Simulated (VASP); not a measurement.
Level of theory: PBE GGA, VASP's PBE PAW potentials (set 64) (plane waves; VASP).

The input files of a VASP run:

**KPOINTS**
```
Automatic mesh
0
Gamma
8 8 6
0 0 0
```

### INCAR
```
# general
SYSTEM   =  HfB2
PREC     =  Accurate
ENCUT    =  400   # plane-wave cut-off (eV)
LREAL    =  F
LASPH    =  T   # aspherical one-centre terms

# electronic loop
EDIFF    =  1E-6   # SCF stop (eV)
NELM     =  100   # most electronic steps
ALGO     =  Normal   # blocked Davidson
LMAXMIX  =  6

# smearing
ISMEAR   =  -1   # Fermi-Dirac
SIGMA    =  0.1   # width (eV)

# functional
GGA      =  PE

# ions
ISIF     =  2

# output
LWAVE    =  F
LCHARG   =  F
```

### POSCAR
```
HfB2
1
    3.1796700000     0.0000000000     0.0000000000
   -1.5898350000     2.7536750000     0.0000000000
    0.0000000000     0.0000000000     3.5313980000
Hf B
1 2
Direct
  0.0000000000   0.0000000000   0.0000000000
  0.3333330000   0.6666670000   0.5000000000
  0.6666670000   0.3333330000   0.5000000000
```

POTCAR, in this order: Hf_pv B (PBE.64 set). Program: vasp_std.

The resulting files:

OSZICAR:
```
       N       E                     dE             d eps       ncg     rms          rms(c)
DAV:   1     0.213848766394E+02    0.21385E+02   -0.71976E+03   960   0.102E+03
DAV:   2    -0.272652818877E+02   -0.48650E+02   -0.45908E+02  1176   0.208E+02
DAV:   3    -0.287126372728E+02   -0.14474E+01   -0.14332E+01  1264   0.288E+01
DAV:   4    -0.287235237963E+02   -0.10887E-01   -0.10864E-01  1148   0.275E+00
DAV:   5    -0.287236750438E+02   -0.15125E-03   -0.15118E-03  1268   0.240E-01    0.490E+01
DAV:   6    -0.264740854373E+02    0.22496E+01   -0.53889E+00  1144   0.147E+01    0.363E+01
DAV:   7    -0.264257102720E+02    0.48375E-01   -0.14326E+00  1204   0.816E+00    0.120E+01
DAV:   8    -0.263755159268E+02    0.50194E-01   -0.36317E-01  1120   0.409E+00    0.165E+00
DAV:   9    -0.263720550012E+02    0.34609E-02   -0.26084E-02  1136   0.121E+00    0.274E-01
DAV:  10    -0.263719819253E+02    0.73076E-04   -0.79284E-04  1184   0.234E-01    0.300E-01
DAV:  11    -0.263719874833E+02   -0.55580E-05   -0.79082E-05  1164   0.707E-02    0.139E-01
DAV:  12    -0.263719836617E+02    0.38216E-05   -0.10941E-05  1156   0.268E-02    0.248E-02
DAV:  13    -0.263719838447E+02   -0.18301E-06   -0.39929E-07   672   0.623E-03
   1 F= -.26371984E+02 E0= -.26366983E+02  d E =-.100012E-01
```

**OUTCAR**
```
------------------------ aborting loop because EDIFF is reached ----------------------------------------
  FORCE on cell =-STRESS in cart. coord.  units (eV):
  Direction    XX          YY          ZZ          XY          YZ          ZX
  --------------------------------------------------------------------------------------
  Total       -1.6553241     -1.6553241     -1.5807703      0.0000000      0.0000000      0.0000000
  in kB      -85.7733209    -85.7733212    -81.9101947      0.0000000      0.0000000      0.0000000
  external PRESSURE =     -84.4856123 kB  Pullay stress =       0.0000000 kB
  volume of cell :       30.92
      direct lattice vectors                 reciprocal lattice vectors
     3.179670000  0.000000000  0.000000000     0.314498045  0.181575531  0.000000000
    -1.589835000  2.753675000  0.000000000     0.000000000  0.363151062  0.000000000
     0.000000000  0.000000000  3.531398000     0.000000000  0.000000000  0.283173972
 POSITION                                       TOTAL-FORCE (eV/Angst)
 -----------------------------------------------------------------------------------
      0.00000      0.00000      0.00000         0.000000      0.000000      0.000000
     -0.00000      1.83578      1.76570         0.000000     -0.000000      0.000000
      1.58984      0.91789      1.76570        -0.000000      0.000000      0.000000
 -----------------------------------------------------------------------------------
    total drift:                                0.000000      0.000000      0.000000
  FREE ENERGIE OF THE ION-ELECTRON SYSTEM (eV)
  ---------------------------------------------------
  free  energy   TOTEN  =       -26.3719838447 eV

  energy  without entropy=      -26.3619826560  energy(sigma->0) =      -26.36698325
```
(Selected blocks of OUTCAR.)

At this cut-off the stress carries a Pulay error, which pulls relaxed volumes low.

The structure comes from a computed database's HfB2 entry, with its cell scaled up; the large negative pressure comes mainly from this stretch, not from the Pulay error. How it stands against other phases isn't given here. The cell was not relaxed at this level.
